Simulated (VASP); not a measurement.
A run of VASP 6.6.1 is set up as follows.

INCAR

```
PREC = Accurate ; ENCUT = 520
EDIFF = 1E-7 ; ISMEAR = 0
SIGMA = 0.02 ; LREAL = F
LASPH = T ; NELM = 80
ALGO = Fast ; ISIF = 2
LWAVE = F ; LCHARG = F
GGA = PS ; KPAR = 2
```

KPOINTS

```
Automatic mesh
0
Gamma
  10 6 10
```

The input POSCAR:

```
AlIn3N4
1.0
   -3.4511541600      0.0000000000      0.0000000000
    0.0000000000      5.9775743400      0.0000000000
    1.7255770800     -2.9887871700     -5.5342168300
In Al N
3 1 4
Direct
    0.7503564900      0.4170231600      0.5007130000
    0.2503564900      0.9170231600      0.5007130000
    0.0003565100      0.3336898400      0.0007130000
    0.5003565100      0.8336898400      0.0007130000
    0.5596435000      0.2263101600      0.1192870000
    0.0596434900      0.7263101600      0.1192870000
    0.8096435000      0.1429768300      0.6192870000
    0.3096435000      0.6429768400      0.6192870000
```

The input KPOINTS_OPT:

```
path GXLTWRX1ZGYSW,L1Y,Y1Z
10
line-mode
reciprocal
 0.0000000000  0.0000000000  0.0000000000  G
 0.5486100861  0.0000000000 -0.2743050430  X

 0.5486100861  0.0000000000 -0.2743050430  X
 0.5486100861  0.3541697423 -0.4513899142  L

 0.5486100861  0.3541697423 -0.4513899142  L
 0.5000000000  0.5000000000 -0.5000000000  T

 0.5000000000  0.5000000000 -0.5000000000  T
 0.5000000000  0.5000000000 -0.2500000000  W

 0.5000000000  0.5000000000 -0.2500000000  W
 0.5000000000  0.0000000000  0.0000000000  R

 0.5000000000  0.0000000000  0.0000000000  R
 0.4513899139  0.0000000000  0.2743050430  X1

 0.4513899139  0.0000000000  0.2743050430  X1
 0.0000000000  0.0000000000  0.5000000000  Z

 0.0000000000  0.0000000000  0.5000000000  Z
 0.0000000000  0.0000000000  0.0000000000  G

 0.0000000000  0.0000000000  0.0000000000  G
 0.0000000000  0.6458302577 -0.3229151289  Y

 0.0000000000  0.6458302577 -0.3229151289  Y
 0.0000000000  0.5000000000  0.0000000000  S

 0.0000000000  0.5000000000  0.0000000000  S
 0.5000000000  0.5000000000 -0.2500000000  W

 0.4513899139  0.6458302577 -0.5486100858  L1
 0.0000000000  0.6458302577 -0.3229151289  Y

 0.0000000000  0.3541697423  0.3229151289  Y1
 0.0000000000  0.0000000000  0.5000000000  Z
```

Potentials or basis: VASP PAW PBE potentials, release 64 (In_d, Al, N).

Launch:

```console
$ cat potpaw_PBE.64/In_d/POTCAR potpaw_PBE.64/Al/POTCAR potpaw_PBE.64/N/POTCAR > POTCAR
$ mpirun -np 2 vasp_std > vasp.out
```

(1) What does it give for the largest force?

(2) What does it give for the pressure?

(3) Estimate the band gap along the path.

Results:

(1) 2.936 eV/Å.

(2) 1.4 GPa.

(3) 0.36 eV, direct.

Caveat: the PAW data sets were made with another functional, which shifts forces and pressure a little; spin-orbit coupling is left out, which moves the levels of the heavy elements.

The PBEsol band structure behind this (8 atoms in its input) needed 9.3 min of wall time on 2 MPI ranks of Intel Xeon 6975P-C (Granite Rapids). The host was shared with other jobs.
